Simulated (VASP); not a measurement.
TiRuN2:

```
CELL_PARAMETERS angstrom
3.25216 0.00000 0.00000
-1.62608 2.81645 0.00000
0.00000 0.00000 5.11418
ATOMIC_POSITIONS crystal
Ti 0.00000 0.00000 0.98799
Ru 0.33333 0.66667 0.37227
N 0.33333 0.66667 0.75243
N 0.66667 0.33333 0.25931
```

The cell was built by a generator and needn't be a form met in nature.

- Program: VASP 6.6.1
- Task: relaxation of cell and atoms
- Functional: PBE
- Potentials or basis: VASP PAW PBE potentials, release 64 (Ti_sv, Ru_pv, N)
- Cutoff: 520 eV
- k mesh: 5 × 5 × 3
- Occupations: gaussian, width 0.15 eV
- Spin: no spin polarisation

At the start: pressure -8.0 GPa; volume 11.71 Å³/atom.

Question: How do energy, volume and symmetry change on relaxing?

Answer: Over 16 steps the energy falls by 247.6 meV/atom and the volume is 10.77 Å³/atom (-8.1 %); space group P3m1 (No. 156, to 0.05 Å).

The path:
```csv
step,energy change (eV),largest force (eV/Å),pressure (GPa),volume (Å³)
1,0.0000,2.8580,-7.99,46.84
2,-0.7775,1.0262,5.58,42.99
3,-0.7914,0.9570,8.39,42.51
4,-0.8322,0.5185,-9.14,45.34
5,-0.8730,0.3748,-2.65,44.12
6,-0.9131,0.4323,-0.98,43.68
7,-0.8853,1.5025,5.03,42.29
8,-0.9437,0.8524,0.43,43.28
9,-0.9444,1.1465,2.48,42.79
10,-0.9512,1.0071,1.39,43.04
11,-0.9675,0.6938,0.39,43.02
12,-0.9677,0.6639,0.29,43.02
13,-0.9798,0.4168,0.10,43.06
14,-0.9896,0.1249,-0.41,43.14
15,-0.9898,0.1219,-0.38,43.15
16,-0.9905,0.0344,0.13,43.07
```

Final structure:
```yaml
crystal:
  lattice:
    - [3.06719, 0.00000, 0.00000]
    - [-1.53360, 2.65627, 0.00000]
    - [0.00000, 0.00000, 5.28628]
  atoms:
    - { symbol: Ti, position: [0.00000, 0.00000, 0.96093] }
    - { symbol: Ru, position: [0.33333, 0.66667, 0.40388] }
    - { symbol: N, position: [0.33333, 0.66667, 0.78701] }
    - { symbol: N, position: [0.66667, 0.33333, 0.22019] }
```

Caveat: the k mesh is coarse (spacing up to 0.45 Å⁻¹), so the values aren't converged; the relaxation stopped at a loose force limit of 0.08 eV/Å, so its end isn't a converged minimum.

Timing: the PBE cell relaxation behind this (4 atoms in its input) needed 60 s of wall time on one MPI rank of Intel Xeon 6975P-C (Granite Rapids). The command was `mpirun -np 1 vasp_std > vasp.out`. The host was shared with other jobs, which can slow a run.
